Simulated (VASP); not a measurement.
Computed with LDA (Ceperley-Alder, Perdew-Zunger), VASP's LDA PAW potentials (set 64) (plane waves; VASP 6.6.1).

The input files of a VASP run:

**INCAR**
```
SYSTEM = BaGaSnH
PREC = Accurate
ENCUT = 400
EDIFF = 1E-7
NELM = 100
ALGO = Normal
LREAL = .FALSE.
LASPH = .TRUE.
ISMEAR = -5
LMAXMIX = 4
LWAVE = .FALSE.
LCHARG = .TRUE.
LORBIT = 11
NEDOS = 601
ISIF = 2
LEFG = .TRUE.
```

File KPOINTS:
```
Automatic
0
G
 6 6 5
0 0 0
```

**POSCAR**
```
BaGaSnH
1.0
  4.5006463107   0.0000000000   0.0000000000
 -2.2503231553   3.8976744706   0.0000000000
  0.0000000000   0.0000000000   5.1077268971
Ba Ga Sn H
1 1 1 1
Direct
  0.3333330000   0.6666670000   0.9989902835
  1.0000000000   1.0000000000   0.4189964156
  0.6666670000   0.3333330000   0.5417298858
  1.0000000000   0.0000000000   0.0839834151
```

POTCAR, in this order: Ba_sv Ga_d Sn_d H (LDA.64 set). Program: vasp_std.

Output of the run:

File OSZICAR:
```
       N       E                     dE             d eps       ncg     rms          rms(c)
DAV:   1     0.290379169769E+03    0.29038E+03   -0.16439E+04  1249   0.195E+03
DAV:   2     0.150149492892E+02   -0.27536E+03   -0.27233E+03  1355   0.452E+02
DAV:   3    -0.151309543165E+02   -0.30146E+02   -0.30038E+02  1637   0.145E+02
DAV:   4    -0.165711222756E+02   -0.14402E+01   -0.14396E+01  1982   0.282E+01
DAV:   5    -0.166028260595E+02   -0.31704E-01   -0.31702E-01  1715   0.308E+00    0.587E+00
DAV:   6    -0.161890378479E+02    0.41379E+00   -0.54449E-01  1787   0.851E+00    0.325E+00
DAV:   7    -0.160896576604E+02    0.99380E-01   -0.68895E-01  1687   0.477E+00    0.690E-01
DAV:   8    -0.160895668989E+02    0.90762E-04   -0.89215E-02  1438   0.225E+00    0.367E-01
DAV:   9    -0.160895202568E+02    0.46642E-04   -0.83449E-03  2049   0.574E-01    0.849E-02
DAV:  10    -0.160895257822E+02   -0.55254E-05   -0.46243E-04  1495   0.167E-01    0.281E-02
DAV:  11    -0.160895334968E+02   -0.77146E-05   -0.56417E-05  1783   0.402E-02    0.107E-02
DAV:  12    -0.160895337242E+02   -0.22742E-06   -0.89964E-06  1453   0.238E-02    0.251E-03
DAV:  13    -0.160895336149E+02    0.10933E-06   -0.12340E-06  1351   0.904E-03    0.111E-03
DAV:  14    -0.160895336160E+02   -0.10650E-08   -0.22790E-07  1277   0.294E-03
   1 F= -.16089534E+02 E0= -.16089534E+02  d E =0.000000E+00
```

OUTCAR:
```
------------------------ aborting loop because EDIFF is reached ----------------------------------------
  FORCE on cell =-STRESS in cart. coord.  units (eV):
  Direction    XX          YY          ZZ          XY          YZ          ZX
  --------------------------------------------------------------------------------------
  Total       -0.0149438     -0.0149438      0.1460792     -0.0000000      0.0000000      0.0000000
  in kB       -0.2672174     -0.2672174      2.6121064     -0.0000000      0.0000000      0.0000000
  external PRESSURE =       0.6925572 kB  Pullay stress =       0.0000000 kB
  volume of cell :       89.60
      direct lattice vectors                 reciprocal lattice vectors
     4.500646311  0.000000000  0.000000000     0.222190310  0.128281621  0.000000000
    -2.250323155  3.897674471  0.000000000     0.000000000  0.256563242  0.000000000
     0.000000000  0.000000000  5.107726897     0.000000000  0.000000000  0.195781807
  FREE ENERGIE OF THE ION-ELECTRON SYSTEM (eV)
  ---------------------------------------------------
  free  energy   TOTEN  =       -16.0895336160 eV

  energy  without entropy=      -16.0895336160  energy(sigma->0) =      -16.08953362

 total charge

# of ion       s       p       d       tot
------------------------------------------
    1        2.010   5.581   0.385   7.975
    2        0.920   0.830   9.966  11.716
    3        1.158   1.346   9.945  12.449
    4        0.517   0.009   0.000   0.526
--------------------------------------------------
tot          4.605   7.766  20.296  32.666

 Electric field gradients after diagonalization (V/A^2)
 (convention: |V_zz| > |V_xx| > |V_yy|)
----------------------------------------------------------------------
 ion       V_xx      V_yy      V_zz     asymmetry (V_yy - V_xx)/ V_zz
----------------------------------------------------------------------
   1     -34.186   -34.184    68.370       0.000
   2      -9.126    -9.113    18.239       0.001
   3      67.319    67.308  -134.627       0.000
   4      -2.115    -2.112     4.227       0.001
```
(Selected blocks of OUTCAR.)

The structure comes from a computed database's BaGaSnH entry (P3m1); how it stands against other phases isn't given here. It was relaxed first, which changed the volume by -10 %.
